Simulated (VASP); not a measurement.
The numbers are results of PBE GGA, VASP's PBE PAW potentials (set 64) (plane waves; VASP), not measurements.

VASP input:

INCAR:
```
SYSTEM = PtAl2
PREC = Accurate
ENCUT = 400
EDIFF = 1E-6
NELM = 100
ALGO = Normal
LREAL = .FALSE.
LASPH = .TRUE.
ISMEAR = 1
SIGMA = 0.1
GGA = PE
LMAXMIX = 6
LWAVE = .FALSE.
LCHARG = .FALSE.
ISIF = 2
```

### KPOINTS
```
kpoints
0
Gamma
  8 8 8
```

**POSCAR**
```
PtAl2
1
    0.0000000000     2.9458750000     2.9097330000
    2.9896130000     0.0000000000     2.9097330000
    2.9896130000     2.9458750000     0.0000000000
Al Pt
2 1
Direct
  0.2500000000   0.2500000000   0.2500000000
  0.7500000000   0.7500000000   0.7500000000
 -0.0152690000   0.0152690000   0.0152690000
```

POTCAR, in this order: Al Pt (PBE.64 set). Program: vasp_std.

The resulting files:

### OSZICAR
```
       N       E                     dE             d eps       ncg     rms          rms(c)
DAV:   1     0.402970530601E+02    0.40297E+02   -0.57959E+03  2384   0.907E+02
DAV:   2    -0.152433108843E+02   -0.55540E+02   -0.49973E+02  2696   0.168E+02
DAV:   3    -0.167475586549E+02   -0.15042E+01   -0.14845E+01  2872   0.270E+01
DAV:   4    -0.167605164164E+02   -0.12958E-01   -0.12954E-01  2688   0.301E+00
DAV:   5    -0.167607136978E+02   -0.19728E-03   -0.19727E-03  2872   0.387E-01    0.877E+00
DAV:   6    -0.162937711958E+02    0.46694E+00   -0.24854E+00  2576   0.155E+01    0.228E+00
DAV:   7    -0.162145300191E+02    0.79241E-01   -0.19394E-01  2492   0.447E+00    0.171E+00
DAV:   8    -0.161844371819E+02    0.30093E-01   -0.31635E-02  2592   0.177E+00    0.251E-01
DAV:   9    -0.161844049954E+02    0.32186E-04   -0.19873E-03  2680   0.431E-01    0.159E-01
DAV:  10    -0.161845341051E+02   -0.12911E-03   -0.36297E-04  2520   0.158E-01    0.237E-02
DAV:  11    -0.161845352215E+02   -0.11165E-05   -0.35339E-05  2688   0.585E-02    0.616E-03
DAV:  12    -0.161845367647E+02   -0.15432E-05   -0.38773E-06  2568   0.157E-02    0.353E-03
DAV:  13    -0.161845368999E+02   -0.13522E-06   -0.73424E-07  1772   0.626E-03
   1 F= -.16184537E+02 E0= -.16184583E+02  d E =0.138042E-03
```

### OUTCAR
```
------------------------ aborting loop because EDIFF is reached ----------------------------------------
  FORCE on cell =-STRESS in cart. coord.  units (eV):
  Direction    XX          YY          ZZ          XY          YZ          ZX
  --------------------------------------------------------------------------------------
  Total        0.9579787      1.2050719      1.4188331      0.0000000      0.0000000      0.0000000
  in kB       29.9470463     37.6713431     44.3536597      0.0000000      0.0000000      0.0000000
  external PRESSURE =      37.3240164 kB  Pullay stress =       0.0000000 kB
  volume of cell :       51.25
      direct lattice vectors                 reciprocal lattice vectors
     0.000000000  2.945875000  2.909733000    -0.167245727  0.169728858  0.171837072
     2.989613000  0.000000000  2.909733000     0.167245727 -0.169728858  0.171837072
     2.989613000  2.945875000  0.000000000     0.167245727  0.169728858 -0.171837072
 POSITION                                       TOTAL-FORCE (eV/Angst)
 -----------------------------------------------------------------------------------
      1.49481      1.47294      1.45487         0.418136      0.000000      0.000000
      4.48442      4.41881      4.36460         0.418136     -0.000000      0.000000
      0.09130      2.94588      2.90973        -0.836273      0.000000      0.000000
 -----------------------------------------------------------------------------------
    total drift:                               -0.000591     -0.000000     -0.000000
  FREE ENERGIE OF THE ION-ELECTRON SYSTEM (eV)
  ---------------------------------------------------
  free  energy   TOTEN  =       -16.1845368999 eV

  energy  without entropy=      -16.1846749415  energy(sigma->0) =      -16.18458291
```
(Selected blocks of OUTCAR.)

### OUTCAR
```
 val. band max:        7.9114424014   @ k =  -0.1250   0.2500   0.2500

 cond. band min:       7.9498469041   @ k =   0.3750   0.0000   0.2500


 Fermi energy:         7.9437357748

 k-point     1 :       0.0000    0.0000    0.0000
  band No.  band energies     occupation
      1      -2.2967      2.00000
      2       2.8803      2.00000
      3       2.8960      2.00000
      4       2.8967      2.00000
      5       4.2057      2.00000
      6       4.2901      2.00000
      7      10.9677      0.00000
      8      11.7200      0.00000
      9      11.7891      0.00000
     10      11.8747      0.00000
     11      13.2440      0.00000
     12      13.4304      0.00000

 k-point     2 :       0.1250    0.0000    0.0000
  band No.  band energies     occupation
      1      -2.0811      2.00000
      2       2.7649      2.00000
      3       2.9581      2.00000
      4       2.9661      2.00000
      5       4.1869      2.00000
      6       4.2636      2.00000
      7       9.6241     -0.00000
      8      11.1401      0.00000
      9      11.2863      0.00000
     10      11.3972      0.00000
     11      13.5967      0.00000
     12      13.8587      0.00000

 k-point     3 :       0.2500    0.0000    0.0000
  band No.  band energies     occupation
      1      -1.4600      2.00000
      2       2.4691      2.00000
      3       3.1049      2.00000
      4       3.1140      2.00000
      5       4.2071      2.00000
      6       4.2542      2.00000
      7       7.0900      2.00000
      8      10.2044      0.00000
      9      10.3245      0.00000
     10      11.7577      0.00000
     11      13.1696      0.00000
     12      13.5114      0.00000

 k-point     4 :       0.3750    0.0000    0.0000
  band No.  band energies     occupation
      1      -0.5601      2.00000
      2       2.1134      2.00000
      3       3.1817      2.00000
      4       3.2142      2.00000
      5       4.3636      2.00000
      6       4.3663      2.00000
...
```

Unless said otherwise, spin-orbit coupling is left out, though it shifts the bands of the heavy elements here.

The compound is PtAl2 in the fluorite structure. The cell was not relaxed at this level, atoms are displaced from their ideal sites.
